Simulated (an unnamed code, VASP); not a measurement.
One calculation of MoCS2O, two programs

File INCAR:

```
PREC = Accurate
ENCUT = 520
EDIFF = 1E-7
ISMEAR = 0
SIGMA = 0.1
LREAL = F
LASPH = T
NELM = 100
ALGO = Fast
ISIF = 2
LWAVE = F
LCHARG = F
LDIPOL = T
IDIPOL = 3
DIPOL = 0.5 0.5 0.360
GGA = PE
IVDW = 12
NBANDS = 26
```

The input KPOINTS:

```
regular mesh
0
Gamma
  9 9 1
```

The input POSCAR:

```
MoCS2O
1.0
    3.1348070126      0.0000000000      0.0000000000
   -1.5674035063      2.7148225088      0.0000000000
    0.0000000000      0.0000000000     21.7688988493
Mo S O C
1 2 1 1
Direct
    0.0000000000      0.0000000000      0.2576818177
    0.3333333333      0.6666666667      0.3316152507
    0.6666666667      0.3333333333      0.1837483847
    0.6666666667      0.8333333333      0.4878013777
    0.6666666667      0.8333333333      0.5406290383
```

Input for the unnamed code:

```yaml
crystal:
  lattice:
    - [3.1348070126, 0.0, 0.0]
    - [-1.5674035063, 2.7148225088, 0.0]
    - [0.0, 0.0, 21.7688988493]
  atoms:
    - { symbol: Mo, position: [0.0, 0.0, 0.2576818177] }
    - { symbol: S, position: [0.3333333333, 0.6666666667, 0.3316152507] }
    - { symbol: S, position: [0.6666666667, 0.3333333333, 0.1837483847] }
    - { symbol: O, position: [0.6666666667, 0.8333333333, 0.4878013777] }
    - { symbol: C, position: [0.6666666667, 0.8333333333, 0.5406290383] }
basis:
  ecutwfc: 420
kpoints:
  mp_grid: { grid: [9, 9, 1] }
hamiltonian:
  xc: pbe
  dispersion: d3bj
scf:
  occupations: { method: gaussian, width: 0.1 }
output:
  forces: true
  eigenvalues: true
efield:
  axis: 3
  dipole_correction: true
  ramp_width: 0.04
```

Alike in both runs: task single point; functional PBE; dispersion D3(BJ); k mesh 9 × 9 × 1; occupations gaussian, width 0.1 eV; no spin polarisation.

```csv
,VASP,unnamed code
version,VASP 6.6.1,unnamed code
potentials or method,"VASP PAW PBE potentials, release 64 (Mo_sv, S, O, C)","scalar-relativistic, plane waves, PAW"
plane-wave cutoff (eV),520,420
valence electrons in the cell,36,36
```

```csv
,VASP,unnamed code,unnamed code less VASP
gap on the k mesh at the Fermi level (eV),none,none,-
rms of the force components (eV/Å),0.275,0.582,+0.3073
"work function, face that differs most (eV)",5.51,5.60,+0.092
```

Atom by atom the forces differ by 0.308 eV/Å (rms over components). A gap of «none» marks a metal or a gap that the smearing closes. One of these differences is far larger than is usual between the two programs; its cause wasn't traced.

Caveats: the standard files for N, O and F lose accuracy on very short bonds.

How long it took:

|  | unnamed code | VASP |
| --- | --- | --- |
| wall time | 8.2 s | not given |
| run on | 1 thread | 1 core |
| processor | Intel Xeon Platinum 8124M (Skylake/Cascade Lake) | Intel Xeon 6975P-C (Granite Rapids) |
| launch command | `dft run input.yaml --threads 1 --pin off --max-ram 3072MiB --backend cpu --events-out ev --progress --plain --runs-dir out` | `mpirun -np 1 vasp_std > vasp.out` |

Each run was timed once on a host shared with other jobs, which can slow it. A time includes anything else that the run computed. The unnamed code was a development build.
